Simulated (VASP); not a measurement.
All values below come from PBE GGA, VASP's PBE PAW potentials (set 64) (plane waves; VASP).

Input for VASP

POSCAR:
```
FeAl
1
    2.9100000000     0.0000000000     0.0000000000
    0.0000000000     2.9100000000     0.0000000000
    0.0000000000     0.0000000000     2.9100000000
Al Fe
1 1
Direct
  0.4922900000   0.5006810000   0.5052760000
  0.0077100000  -0.0006810000  -0.0052760000
```

KPOINTS:
```
Automatic mesh
0
Gamma
10 10 10
0 0 0
```

INCAR:
```
# general
SYSTEM =FeAl
PREC   =Accurate
ENCUT  =300
LREAL  =.FALSE.
LASPH  =.TRUE.

# electronic loop
EDIFF  =1E-6
NELM   =100
ALGO   =Normal
LMAXMIX=4

# smearing
ISMEAR =0
SIGMA  =0.136

# functional
GGA    =PE

# ions
ISIF   =2

# output
LWAVE  =.FALSE.
LCHARG =.FALSE.
```

POTCAR, in this order: Al Fe (PBE.64 set). Program: vasp_std.

Output

File OSZICAR:
```
       N       E                     dE             d eps       ncg     rms          rms(c)
DAV:   1     0.208740801844E+02    0.20874E+02   -0.35910E+03  9208   0.768E+02
DAV:   2    -0.137520602581E+02   -0.34626E+02   -0.33125E+02  9106   0.154E+02
DAV:   3    -0.145212220998E+02   -0.76916E+00   -0.75760E+00 10931   0.287E+01
DAV:   4    -0.145337584030E+02   -0.12536E-01   -0.12497E-01 11403   0.344E+00
DAV:   5    -0.145339542179E+02   -0.19581E-03   -0.19580E-03 11141   0.359E-01    0.134E+01
DAV:   6    -0.169918066167E+02   -0.24579E+01   -0.80013E+01 10210   0.128E+02    0.195E+01
DAV:   7    -0.126292219092E+02    0.43626E+01   -0.40215E+01  9970   0.796E+01    0.243E+00
DAV:   8    -0.126100358347E+02    0.19186E-01   -0.22192E-01  9527   0.487E+00    0.147E+00
DAV:   9    -0.125969277175E+02    0.13108E-01   -0.52878E-02 10979   0.337E+00    0.367E-01
DAV:  10    -0.125965057766E+02    0.42194E-03   -0.11698E-03 11445   0.433E-01    0.155E-01
DAV:  11    -0.125964887528E+02    0.17024E-04   -0.52634E-05 11609   0.845E-02    0.165E-02
DAV:  12    -0.125964884565E+02    0.29634E-06   -0.27746E-06  7914   0.211E-02
   1 F= -.12596488E+02 E0= -.12582706E+02  d E =-.275648E-01
```

**OUTCAR**
```
------------------------ aborting loop because EDIFF is reached ----------------------------------------
  FORCE on cell =-STRESS in cart. coord.  units (eV):
  Direction    XX          YY          ZZ          XY          YZ          ZX
  --------------------------------------------------------------------------------------
  Total       -1.0384505     -1.0199186     -1.0284778     -0.0038014      0.0026097     -0.0293210
  in kB      -67.5176631    -66.3127620    -66.8692656     -0.2471582      0.1696785     -1.9063861
  external PRESSURE =     -66.8998969 kB  Pullay stress =       0.0000000 kB
  volume of cell :       24.64
      direct lattice vectors                 reciprocal lattice vectors
     2.910000000  0.000000000  0.000000000     0.343642612  0.000000000  0.000000000
     0.000000000  2.910000000  0.000000000     0.000000000  0.343642612  0.000000000
     0.000000000  0.000000000  2.910000000     0.000000000  0.000000000  0.343642612
 POSITION                                       TOTAL-FORCE (eV/Angst)
 -----------------------------------------------------------------------------------
      1.43256      1.45698      1.47035         0.317615     -0.028230     -0.217981
      0.02244      2.90802      2.89465        -0.317615      0.028230      0.217981
 -----------------------------------------------------------------------------------
    total drift:                                0.000350     -0.000023     -0.000376
  FREE ENERGIE OF THE ION-ELECTRON SYSTEM (eV)
  ---------------------------------------------------
  free  energy   TOTEN  =       -12.5964884565 eV

  energy  without entropy=      -12.5689236185  energy(sigma->0) =      -12.58270604
```
(Selected blocks of OUTCAR.)

OUTCAR:
```
 val. band max:        7.5267526148   @ k =   0.4000   0.5000   0.2000

 cond. band min:       7.5452688698   @ k =  -0.1000   0.0000   0.1000


 Fermi energy:         7.5396757705

 k-point     1 :       0.0000    0.0000    0.0000
  band No.  band energies     occupation
      1      -2.5593      2.00000
      2       5.4500      2.00000
      3       5.4513      2.00000
      4       7.6726      0.16705
      5       7.6754      0.15806
      6       7.6763      0.15555
      7      13.7940      0.00000
      8      13.7966      0.00000
      9      13.8021      0.00000

 k-point     2 :       0.1000    0.0000    0.0000
  band No.  band energies     occupation
      1      -2.3771      2.00000
      2       5.4202      2.00000
      3       5.5038      2.00000
      4       7.5636      0.80327
      5       7.5646      0.79577
      6       7.6855      0.12954
      7      12.4454      0.00000
      8      14.0636      0.00000
      9      14.0660      0.00000

 k-point     3 :       0.0000    0.1000    0.0000
  band No.  band energies     occupation
      1      -2.3771      2.00000
      2       5.4192      2.00000
      3       5.5049      2.00000
      4       7.5615      0.82031
      5       7.5651      0.79163
      6       7.6869      0.12567
      7      12.4425      0.00000
      8      14.0615      0.00000
      9      14.0734      0.00000

 k-point     4 :       0.0000    0.0000    0.1000
  band No.  band energies     occupation
      1      -2.3771      2.00000
      2       5.4197      2.00000
      3       5.5044      2.00000
      4       7.5627      0.81063
      5       7.5646      0.79537
      6       7.6863      0.12743
      7      12.4439      0.00000
      8      14.0637      0.00000
      9      14.0687      0.00000

 k-point     5 :       0.2000    0.0000    0.0000
  band No.  band energies     occupation
      1      -1.8365      2.00000
      2       5.2067      2.00000
      3       5.6496      2.00000
...
```

At this cut-off the stress carries a Pulay error, which pulls relaxed volumes low.

The structure is a typed FeAl crystal. The cell was not relaxed at this level, atoms are displaced from their ideal sites. The run is not spin-polarised, so no magnetic state was tried. The electron count is odd and the run is not spin-polarised, which forces a metal.
